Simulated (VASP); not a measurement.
These are PBE GGA, VASP's PBE PAW potentials (set 64) (plane waves; VASP) values and carry that method's errors.

VASP ran on this input.

### KPOINTS
```
Automatic
0
G
  6 6 6
0 0 0
```

INCAR:
```
ALGO = Normal
EDIFF = 1E-6
ENCUT = 520
GGA = PE
ISIF = 2
ISMEAR = 0
LASPH = .TRUE.
LCHARG = .FALSE.
LREAL = .FALSE.
LWAVE = .FALSE.
NELM = 100
PREC = Accurate
SIGMA = 0.05
SYSTEM = Li2S
```

POSCAR:
```
Li2S
1
    0.0000000000     2.8310980000     2.8421360000
    2.9406400000     0.0000000000     2.8421360000
    2.9406400000     2.8310980000     0.0000000000
Li S
2 1
Direct
  0.2500000000   0.2500000000   0.2500000000
  0.7500000000   0.7500000000   0.7500000000
 -0.0070120000   0.0070120000   0.0070120000
```

POTCAR, in this order: Li_sv S (PBE.64 set). Program: vasp_std.

The resulting files:

OSZICAR:
```
       N       E                     dE             d eps       ncg     rms          rms(c)
DAV:   1     0.399510960412E+02    0.39951E+02   -0.56945E+03   920   0.116E+03
DAV:   2    -0.632763828121E+01   -0.46279E+02   -0.43988E+02  1172   0.200E+02
DAV:   3    -0.119966373405E+02   -0.56690E+01   -0.56520E+01  1622   0.571E+01
DAV:   4    -0.122850888833E+02   -0.28845E+00   -0.28822E+00  1396   0.132E+01
DAV:   5    -0.122901588017E+02   -0.50699E-02   -0.50690E-02  1498   0.172E+00    0.382E+00
DAV:   6    -0.119854732873E+02    0.30469E+00   -0.69032E-01  1000   0.373E+00    0.291E+00
DAV:   7    -0.119710450047E+02    0.14428E-01   -0.18846E-01  1306   0.219E+00    0.176E+00
DAV:   8    -0.119826681489E+02   -0.11623E-01   -0.36217E-02  1164   0.131E+00    0.574E-01
DAV:   9    -0.119819670524E+02    0.70110E-03   -0.23301E-03  1234   0.290E-01    0.241E-01
DAV:  10    -0.119825939069E+02   -0.62685E-03   -0.15426E-03  1030   0.246E-01    0.129E-01
DAV:  11    -0.119825933987E+02    0.50825E-06   -0.71118E-05  1330   0.703E-02    0.328E-02
DAV:  12    -0.119825999347E+02   -0.65361E-05   -0.75251E-06  1070   0.213E-02    0.681E-03
DAV:  13    -0.119826003101E+02   -0.37535E-06   -0.18625E-06  1258   0.909E-03
   1 F= -.11982600E+02 E0= -.11982600E+02  d E =-.147785E-12
```

OUTCAR:
```
------------------------ aborting loop because EDIFF is reached ----------------------------------------
  FORCE on cell =-STRESS in cart. coord.  units (eV):
  Direction    XX          YY          ZZ          XY          YZ          ZX
  --------------------------------------------------------------------------------------
  Total       -0.7069695      0.0341277     -0.0366233      0.0000000      0.0000000      0.0000000
  in kB      -23.9353415      1.1554375     -1.2399283      0.0000000      0.0000000      0.0000000
  external PRESSURE =      -8.0066108 kB  Pullay stress =       0.0000000 kB
  volume of cell :       47.32
      direct lattice vectors                 reciprocal lattice vectors
     0.000000000  2.831098000  2.842136000    -0.170031014  0.176609923  0.175924023
     2.940640000  0.000000000  2.842136000     0.170031014 -0.176609923  0.175924023
     2.940640000  2.831098000  0.000000000     0.170031014  0.176609923 -0.175924023
 POSITION                                       TOTAL-FORCE (eV/Angst)
 -----------------------------------------------------------------------------------
      1.47032      1.41555      1.42107         0.070307     -0.000000      0.000000
      4.41096      4.24665      4.26320         0.070307      0.000000      0.000000
      0.04124      2.83110      2.84214        -0.140615      0.000000      0.000000
 -----------------------------------------------------------------------------------
    total drift:                               -0.000019     -0.000001     -0.000001
  FREE ENERGIE OF THE ION-ELECTRON SYSTEM (eV)
  ---------------------------------------------------
  free  energy   TOTEN  =       -11.9826003101 eV

  energy  without entropy=      -11.9826003101  energy(sigma->0) =      -11.98260031
```
(Selected blocks of OUTCAR.)

### OUTCAR
```
 val. band max:        1.3715262134   @ k =   0.0000   0.0000   0.0000

 cond. band min:       4.6723348442   @ k =   0.5000   0.0000   0.5000


 Fermi energy:         1.5991590338

 k-point     1 :       0.0000    0.0000    0.0000
  band No.  band energies     occupation
      1     -42.9048      2.00000
      2     -42.8653      2.00000
      3      -9.6346      2.00000
      4       1.2489      2.00000
      5       1.3608      2.00000
      6       1.3715      2.00000
      7       5.4848      0.00000
      8       7.5046      0.00000
      9       7.5191      0.00000
     10       7.6372      0.00000

 k-point     2 :       0.1667    0.0000    0.0000
  band No.  band energies     occupation
      1     -42.9021      2.00000
      2     -42.8678      2.00000
      3      -9.5405      2.00000
      4       0.3990      2.00000
      5       1.1329      2.00000
      6       1.2410      2.00000
      7       6.1494      0.00000
      8       7.8620      0.00000
      9       7.9008      0.00000
     10       8.1820      0.00000

 k-point     3 :       0.3333    0.0000    0.0000
  band No.  band energies     occupation
      1     -42.8944      2.00000
      2     -42.8747      2.00000
      3      -9.3342      2.00000
      4      -0.9227      2.00000
      5       0.8617      2.00000
      6       1.0255      2.00000
      7       6.9470      0.00000
      8       7.9617      0.00000
      9       8.1714      0.00000
     10       9.1953      0.00000

 k-point     4 :       0.5000    0.0000    0.0000
  band No.  band energies     occupation
      1     -42.8844      2.00000
      2     -42.8843      2.00000
      3      -9.2200      2.00000
      4      -1.4692      2.00000
      5       0.7435      2.00000
      6       0.9314      2.00000
      7       7.2387      0.00000
      8       7.8463      0.00000
      9       8.0346      0.00000
     10       9.6274      0.00000

 k-point     5 :       0.1667    0.1667    0.0000
...
```

The compound is Li2S in the antifluorite structure. The cell was not relaxed at this level, atoms are displaced from their ideal sites.
